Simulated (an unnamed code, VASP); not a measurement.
# HfO2 (amorphous HfO2) in two plane-wave programs, part 2 of 3

One calculation is typed for both programs; each brings its own data sets. How far apart do they land? Of the first pair: The cell is taken from a series of runs on this material, whose earlier steps may have relaxed, scaled, displaced or heated it; both programs get it as it stands.

VASP 6.6.1 and the unnamed code.

So far: The starting structure; the unnamed code: single point, PBE, pair 1; VASP: single point, PBE, pair 1.

## Step 4: Side by side

Known differences besides the potentials themselves: fixed occupations in the unnamed code, narrow Gaussian smearing in VASP; the data sets hold 836 valence electrons in the unnamed code (on its PAW soft_1 files) and 484 in VASP; the cutoff is 420 eV in the unnamed code and 600 eV in VASP (PREC = Accurate, projectors in real space). Total energies have different zeros and are not compared.

Compared:

| quantity | unnamed code | VASP | difference |
| --- | --- | --- | --- |
| pressure (GPa) | -0.01 | -2.90 | +2.89 |
| gap on the k mesh (eV) | 3.920 | 3.891 | +0.029 |

Forces on 7 of the 66 atoms, those with the largest forces and the largest differences (eV/Å; atoms numbered as in POSCAR):

| atom | unnamed code x, y, z | VASP x, y, z |
| --- | --- | --- |
| Hf16 | 0.005, -0.002, -0.009 | -0.025, 0.104, 0.024 |
| Hf17 | -0.010, 0.004, 0.007 | 0.028, -0.058, 0.105 |
| Hf18 | 0.003, -0.001, 0.008 | -0.010, -0.086, -0.066 |
| Hf22 | 0.007, 0.003, 0.001 | 0.125, -0.126, 0.042 |
| O27 | -0.005, 0.003, -0.003 | -0.006, 0.095, 0.065 |
| O53 | -0.004, 0.000, -0.004 | -0.061, 0.015, 0.130 |
| O56 | 0.000, -0.001, 0.001 | 0.036, -0.089, 0.071 |

The forces differ by 43 meV/Å r.m.s., where the r.m.s. force is 0.004 eV/Å in the unnamed code and 0.043 eV/Å in VASP: the atoms lie near their places of rest in the unnamed code, so a percentage would say little (all taken over all components). A gap on the mesh is an upper bound, since the band edges may lie between its points; neither run holds spin-orbit coupling, which can move the band edges of a compound of Hf.

## Step 5: unnamed code: relaxation, PBE

The two programs are compared at the cell with which this relaxation starts, whose forces are those of its first step. The cell compared in this pair holds 870.96 Å³, against 845.59 Å³ for the pair before.

The structure compared here is the start of the unnamed-code relaxation; VASP solves that cell, so the two are compared at the walk's first step.

The input, input.yaml:

```yaml
crystal:
  lattice:
    - [9.39244, -0.19767, -0.04292]
    - [-0.19767, 9.73784, 0.20813]
    - [-0.04292, 0.20813, 9.53127]
  atoms:
    - { symbol: Hf, position: [0.74533, 0.0586, 0.39804] }
    - { symbol: Hf, position: [0.18789, 0.64173, 0.40143] }
    - { symbol: Hf, position: [0.91641, 0.00613, 0.99829] }
    - { symbol: Hf, position: [0.70477, 0.28798, 0.08939] }
    - { symbol: Hf, position: [0.5979, 0.91294, 0.11563] }
    - { symbol: Hf, position: [0.85411, 0.22789, 0.72954] }
    - { symbol: Hf, position: [0.33302, 0.11175, 0.03175] }
    - { symbol: Hf, position: [0.00627, 0.56096, 0.72952] }
    - { symbol: Hf, position: [0.00067, 0.91614, 0.62506] }
    - { symbol: Hf, position: [0.14832, 0.04313, 0.32811] }
    - { symbol: Hf, position: [0.49768, 0.55389, 0.00635] }
    - { symbol: Hf, position: [0.32641, 0.74671, 0.70722] }
    - { symbol: Hf, position: [0.42531, 0.0983, 0.623] }
    - { symbol: Hf, position: [0.59441, 0.42728, 0.66056] }
    - { symbol: Hf, position: [0.43488, 0.31578, 0.34759] }
    - { symbol: Hf, position: [0.13963, 0.42702, 0.13219] }
    - { symbol: Hf, position: [0.60496, 0.66362, 0.39317] }
    - { symbol: Hf, position: [0.91049, 0.37554, 0.37727] }
    - { symbol: Hf, position: [0.67883, 0.81308, 0.73855] }
    - { symbol: Hf, position: [0.17819, 0.77944, 0.06761] }
    - { symbol: Hf, position: [0.26167, 0.34124, 0.77299] }
    - { symbol: Hf, position: [0.85626, 0.60889, 0.10794] }
    - { symbol: O, position: [0.61142, 0.69545, 0.1349] }
    - { symbol: O, position: [0.38169, 0.90362, 0.07046] }
    - { symbol: O, position: [0.32455, 0.15514, 0.24639] }
    - { symbol: O, position: [0.72717, 0.25942, 0.29884] }
    - { symbol: O, position: [0.91283, 0.40104, 0.15184] }
    - { symbol: O, position: [0.23424, 0.54982, 0.73489] }
    - { symbol: O, position: [0.48453, 0.90445, 0.66716] }
    - { symbol: O, position: [0.55107, 0.12595, 0.0546] }
    - { symbol: O, position: [0.39053, 0.67718, 0.47601] }
    - { symbol: O, position: [0.7161, 0.90448, 0.93173] }
    - { symbol: O, position: [0.62617, 0.87514, 0.33728] }
    - { symbol: O, position: [0.87272, 0.21186, 0.51663] }
    - { symbol: O, position: [0.20207, 0.8237, 0.84896] }
    - { symbol: O, position: [0.95239, 0.80214, 0.05355] }
    - { symbol: O, position: [0.02127, 0.55423, 0.94749] }
    - { symbol: O, position: [0.46777, 0.4249, 0.83384] }
    - { symbol: O, position: [0.80833, 0.44053, 0.70187] }
    - { symbol: O, position: [0.21934, 0.03314, 0.5376] }
    - { symbol: O, position: [0.79523, 0.57849, 0.31695] }
    - { symbol: O, position: [0.19705, 0.83725, 0.28845] }
    - { symbol: O, position: [0.95715, 0.96953, 0.41544] }
    - { symbol: O, position: [0.83181, 0.20137, 0.94573] }
    - { symbol: O, position: [0.62796, 0.22191, 0.69949] }
    - { symbol: O, position: [0.53252, 0.12837, 0.44048] }
    - { symbol: O, position: [0.50419, 0.69817, 0.8384] }
    - { symbol: O, position: [0.78952, 0.0317, 0.17541] }
    - { symbol: O, position: [0.29682, 0.60103, 0.06407] }
    - { symbol: O, position: [0.12822, 0.74978, 0.58197] }
    - { symbol: O, position: [0.23454, 0.30838, 0.99337] }
    - { symbol: O, position: [0.06958, 0.61515, 0.21241] }
    - { symbol: O, position: [0.71215, 0.48934, 0.99121] }
    - { symbol: O, position: [0.1215, 0.02426, 0.08582] }
    - { symbol: O, position: [0.04897, 0.33667, 0.74674] }
    - { symbol: O, position: [0.3697, 0.31109, 0.58306] }
    - { symbol: O, position: [0.76957, 0.96188, 0.60598] }
    - { symbol: O, position: [0.06776, 0.25503, 0.29777] }
    - { symbol: O, position: [0.50875, 0.3838, 0.15281] }
    - { symbol: O, position: [0.33176, 0.13697, 0.81495] }
    - { symbol: O, position: [0.03238, 0.5077, 0.50031] }
    - { symbol: O, position: [0.97819, 0.04577, 0.78668] }
    - { symbol: O, position: [0.27417, 0.45512, 0.31375] }
    - { symbol: O, position: [0.57426, 0.44986, 0.44537] }
    - { symbol: O, position: [0.65316, 0.6541, 0.59842] }
    - { symbol: O, position: [0.89274, 0.74767, 0.73184] }
kpoints:
  mp_grid: { grid: [1, 1, 1] }
hamiltonian:
  xc: pbe
  pseudopotentials: { kind: paw, paw: { folder: soft_1 } }
scf:
  occupations: { method: fixed }
output:
  forces: true
  eigenvalues: true
  stress: true
relax:
  f_tol: 0.05
  max_steps: 70
```

Run with:

```sh
dft run input.yaml --threads 4 --pin off --max-ram 8192MiB --backend cpu --events-out ev --progress --plain --runs-dir out
```

Numbers of over 12 decimals in the logs are rounded to 6 here.

Log:

```text
Warning: output.stress: scf.convergence.dr2_threshold = 1e-7 eV (the SCF's general default) is looser than the 6.6e-9 eV advised for a printed stress (1e-10 eV for each atom of the cell: 66). What an SCF threshold leaves in a stress goes as its square root, and in the free energy as the threshold itself, and one threshold admits the most on a small cell: [figures from the program's tests cut] Every solve of this run  [...]
[...]
Crystal: 66 atoms, lattice volume = 870.956 Å³
[...]
- { symbol: O, position: [0.382485, 0.906782, 0.074127] }
    - { symbol: O, position: [0.324826, 0.158025, 0.243686] }
    - { symbol: O, position: [0.737017, 0.253896, 0.292875] }
    - { symbol: O, position: [0.919551, 0.403415, 0.154892] }
    - { symbol: O, position: [0.230519, 0.552008, 0.733037] }
    - { symbol: O, position: [0.477207, 0.902810, 0.669171] }
    - { symbol: O, position: [0.552082, 0.126049, 0.055249] }
[...]
- { symbol: O, position: [0.270562, 0.451093, 0.312307] }
    - { symbol: O, position: [0.577780, 0.446914, 0.442533] }
    - { symbol: O, position: [0.641912, 0.650392, 0.600617] }
    - { symbol: O, position: [0.887443, 0.741005, 0.725805] }
```

Run time: 66 s. Hardware: 4 threads of Intel Xeon Platinum 8488C (Sapphire Rapids), shared host; peak memory 1.5 GiB.

## Step 6: VASP: single point, PBE, start cell, pair 2

The same cell, functional and mesh now go to VASP, with its own data sets.

The input, INCAR:

```
SYSTEM = HfO2
PREC = Accurate
ENCUT = 520
EDIFF = 1E-06
NELM = 120
ISMEAR = 0
SIGMA = 0.01
LREAL = Auto
ALGO = Normal
GGA = PE
NBANDS = 288
LASPH = .TRUE.
LORBIT = 11
LWAVE = .FALSE.
LCHARG = .FALSE.
ISIF = 2
GGA_COMPAT = .FALSE.
EFERMI = MIDGAP
NCORE = 2
```

The input, POSCAR:

```
HfO2
1.0
    9.3924400000     -0.1976700000     -0.0429200000
   -0.1976700000      9.7378400000      0.2081300000
   -0.0429200000      0.2081300000      9.5312700000
Hf O
22 44
Direct
    0.7453300922      0.0586049976      0.3980363697
    0.1878937259      0.6417328831      0.4014260989
    0.9164133992      0.0061280176      0.9982884798
    0.7047648673      0.2879802802      0.0893911485
    0.5978981624      0.9129356728      0.1156249364
    0.8541081487      0.2278937367      0.7295383300
    0.3330181213      0.1117516005      0.0317517264
    0.0062704819      0.5609565622      0.7295163436
    0.0006730321      0.9161414131      0.6250638555
    0.1483223378      0.0431337649      0.3281082756
    0.4976831425      0.5538863185      0.0063454504
    0.3264067382      0.7467084376      0.7072191796
    0.4253069157      0.0982974782      0.6230015012
    0.5944048929      0.4272830050      0.6605606017
    0.4348751462      0.3157803555      0.3475865730
    0.1396317972      0.4270237336      0.1321876882
    0.6049602987      0.6636226567      0.3931737442
    0.9104902856      0.3755408180      0.3772652472
    0.6788247325      0.8130826875      0.7385488248
    0.1781936939      0.7794389275      0.0676114987
    0.2616710679      0.3412400910      0.7729933810
    0.8562623252      0.6088918543      0.1079417661
    0.6114236218      0.6954501940      0.1349031402
    0.3816944708      0.9036176249      0.0704641029
    0.3245527905      0.1551445233      0.2463931434
    0.7271704433      0.2594150609      0.2988393046
    0.9128288211      0.4010372723      0.1518381837
    0.2342441536      0.5498191299      0.7348884150
    0.4845298622      0.9044533142      0.6671568588
    0.5510751002      0.1259485098      0.0546032669
    0.3905255426      0.6771750538      0.4760143100
    0.7160950131      0.9044848988      0.9317314855
    0.6261701070      0.8751403187      0.3372826776
    0.8727181358      0.2118625393      0.5166323178
    0.2020729261      0.8236991342      0.8489567990
    0.9523891067      0.8021401862      0.0535528952
    0.0212746476      0.5542301725      0.9474877096
    0.4677675358      0.4249008770      0.8338387186
    0.8083313428      0.4405291923      0.7018693459
    0.2193384965      0.0331352542      0.5376007151
    0.7952303396      0.5784882991      0.3169494219
    0.1970499350      0.8372509347      0.2884505786
    0.9571504207      0.9695306067      0.4154422748
    0.8318067568      0.2013679460      0.9457281596
    0.6279611711      0.2219119858      0.6994939344
    0.5325220205      0.1283741002      0.4404803708
    0.5041918221      0.6981699351      0.8384013678
    0.7895173233      0.0316965168      0.1754109460
    0.2968190870      0.6010303936      0.0640677496
    0.1282187541      0.7497780556      0.5819740541
    0.2345388472      0.3083754768      0.9933706861
    0.0695786891      0.6151512386      0.2124118706
    0.7121546488      0.4893354598      0.9912131634
    0.1214997532      0.0242615737      0.0858191204
    0.0489649413      0.3366720776      0.7467451888
    0.3697034863      0.3110881473      0.5830619527
    0.7695702786      0.9618764399      0.6059774419
    0.0677557285      0.2550276387      0.2977703048
    0.5087521269      0.3837977489      0.1528081584
    0.3317617189      0.1369670560      0.8149524942
    0.0323802850      0.5076968165      0.5003134759
    0.9781922688      0.0457727385      0.7866797743
    0.2741704953      0.4551208829      0.3137507476
    0.5742637807      0.4498554464      0.4453676150
    0.6531615765      0.6541041401      0.5984192033
    0.8927394622      0.7476657118      0.7318442047
```

The input, KPOINTS:

```
Automatic mesh
0
Gamma
1 1 1
0 0 0
```

The projector-augmented-wave data sets are Hf_pv and O (PBE family, release 64).

Run with:

```sh
mpirun -np 8 vasp_gam
```

Log:

```text
[... set-up lines as in an earlier step ...]
 entering main loop
       N       E                     dE             d eps       ncg     rms          rms(c)
DAV:   1     0.459838391418E+04    0.45984E+04   -0.31244E+05   576   0.176E+03
DAV:   2    -0.382781255735E+03   -0.49812E+04   -0.48024E+04   712   0.478E+02
DAV:   3    -0.777051720359E+03   -0.39427E+03   -0.39174E+03   664   0.119E+02
DAV:   4    -0.787039722138E+03   -0.99880E+01   -0.99522E+01   672   0.203E+01
[...]
DAV:  16    -0.661103631258E+03   -0.50835E-05   -0.10378E-05   712   0.724E-03    0.202E-02
DAV:  17    -0.661103633981E+03   -0.27231E-05   -0.42578E-06   552   0.437E-03    0.748E-03
DAV:  18    -0.661103634820E+03   -0.83943E-06   -0.22310E-06   496   0.323E-03
   1 F= -.66110363E+03 E0= -.66110363E+03  d E =0.000000E+00
```

Parts of OUTCAR (step 6):

```text
  Total      -45.4435816    -45.8262141    -45.4481174      0.1593118      1.3348297      1.2313040
  in kB      -83.5962670    -84.3001431    -83.6046108      0.2930639      2.4555014      2.2650595
  external PRESSURE =     -83.8336736 kB  Pullay stress =       0.0000000 kB

 POSITION                                       TOTAL-FORCE (eV/Angst)
 -----------------------------------------------------------------------------------
      6.97180      0.50620      3.77400         0.047599      0.036446      0.025548
      1.62070      6.29550      3.95160         0.006000      0.041796      0.015436
      8.56330      0.08630      9.47690        -0.155607     -0.095536      0.052384
      6.55870      2.68360      0.88170         0.037409     -0.006810      0.149278
      5.43030      8.79590      1.26640         0.077189      0.033404     -0.080893
      7.94580      2.20220      6.96420         0.070961      0.264763     -0.041394
      3.10440      1.02900      0.31160         0.091385     -0.066429      0.134206
     -0.08330      5.61310      7.06970         0.093274     -0.198791      0.156409
     -0.20160      9.05120      6.14830        -0.240937     -0.108530     -0.015644
      1.37050      0.45900      3.12990         0.051112     -0.065642      0.101904
      4.56470      5.29660      0.15440         0.100224     -0.021747     -0.058745
      2.88780      7.35400      6.88210        -0.174810     -0.067286      0.271075
      3.94850      1.00280      5.94020         0.006511      0.066416     -0.100196
      5.47010      4.18080      6.35940         0.184311     -0.268143     -0.003733
[...]
-----------------------------------------------------------------------------------
    total drift:                                0.004183      0.011675      0.024946

  FREE ENERGIE OF THE ION-ELECTRON SYSTEM (eV)
  ---------------------------------------------------
  free  energy   TOTEN  =      -661.1036348201 eV

  energy  without entropy=     -661.1036348201  energy(sigma->0) =     -661.10363482

[... 1 further part left out ...]
```

The run ends at a pressure of -8.38 GPa, with forces up to 0.47 eV/Å.

## Step 7: Side by side

What differs besides the data sets and the points named for the pairs above, as far as they apply: the data sets hold 836 valence electrons in the unnamed code (on its PAW soft_1 files) and 484 in VASP; the cutoff is 420 eV in the unnamed code and 520 eV in VASP (PREC = Accurate, projectors in real space). Total energies have different zeros and are not compared.

Forces on 7 of the 66 atoms, those with the largest forces and the largest differences (eV/Å; atoms numbered as in POSCAR):

| atom | unnamed code x, y, z | VASP x, y, z |
| --- | --- | --- |
| Hf17 | 0.076, -0.068, 0.295 | 0.114, -0.123, 0.392 |
| Hf18 | 0.105, -0.217, -0.090 | 0.098, -0.299, -0.160 |
| Hf22 | 0.159, -0.234, 0.102 | 0.267, -0.357, 0.143 |
| O35 | 0.215, -0.231, -0.020 | 0.283, -0.310, 0.004 |
| O43 | 0.141, 0.143, 0.170 | 0.199, 0.201, 0.227 |
| O45 | 0.093, 0.276, -0.079 | 0.127, 0.366, -0.109 |
| O53 | -0.089, 0.009, 0.300 | -0.143, 0.026, 0.430 |

The forces differ by 41 meV/Å r.m.s., which is 29.5 % of the r.m.s. force of 0.140 eV/Å (both taken over all components).

## Step 8: unnamed code: relaxation, PBE

The two programs are compared at the cell with which this relaxation starts, whose forces are those of its first step. The cell compared in this pair holds 794.85 Å³, against 870.96 Å³ for the pair before.

The structure compared here is the start of the unnamed-code relaxation; VASP solves that cell, so the two are compared at the walk's first step.

input.yaml, as its differences from that of step 5:

```diff
@@ -2,5 +2,5 @@
   lattice:
-    - [9.39244, -0.19767, -0.04292]
-    - [-0.19767, 9.73784, 0.20813]
-    - [-0.04292, 0.20813, 9.53127]
+    - [9.11049, -0.19173, -0.04163]
+    - [-0.19173, 9.44552, 0.20188]
+    - [-0.04163, 0.20188, 9.24516]
   atoms:
```

Run with:

```sh
dft run input.yaml --threads 4 --pin off --max-ram 8192MiB --backend cpu --events-out ev --progress --plain --runs-dir out
```

Log:

```text
[...]
Crystal: 66 atoms, lattice volume = 794.852 Å³
Basis set: ecut = 420 eV, 15559 PW (Γ), exchange–correlation on 128×128×128 points (8 copies of the dense FFT grid, shifted against one another)
Bands: 502, of which v1, the nominal top of the filled ones, is band 418 counted from 1 (417 counted from 0)
Symmetry: 1 space group operations
[...]
k-points: 1
[...]
- { symbol: O, position: [0.380883, 0.895398, 0.059982] }
    - { symbol: O, position: [0.327065, 0.153709, 0.247369] }
    - { symbol: O, position: [0.703882, 0.271927, 0.313591] }
    - { symbol: O, position: [0.907163, 0.391719, 0.146109] }
    - { symbol: O, position: [0.244552, 0.547690, 0.735987] }
    - { symbol: O, position: [0.487207, 0.906825, 0.694128] }
    - { symbol: O, position: [0.547169, 0.124938, 0.047975] }
[...]
- { symbol: O, position: [0.283861, 0.457309, 0.314306] }
    - { symbol: O, position: [0.559550, 0.458213, 0.469564] }
    - { symbol: O, position: [0.682462, 0.676066, 0.577058] }
    - { symbol: O, position: [0.900265, 0.756020, 0.746766] }
```

Elapsed: 69 s, on 4 threads of Intel Xeon Platinum 8488C (Sapphire Rapids), shared host; peak memory 1.4 GiB.

(Part 2 of 3 ends here.)

[Lines on the potential files, build, host, timing and source positions are cut from VASP's logs without a mark.]

[Logs are printed without paths, hosts, clocks, repeated set-up lines and the standing remarks that a program may print on its own settings, such as how far it seeks lower states.]

[Hosts, paths, dates, database ids (printed as entryN), source tags and the programs' standing remarks are cut or masked in the printed files.]

[VASP runs that did not converge can be left out without a line of their own.]
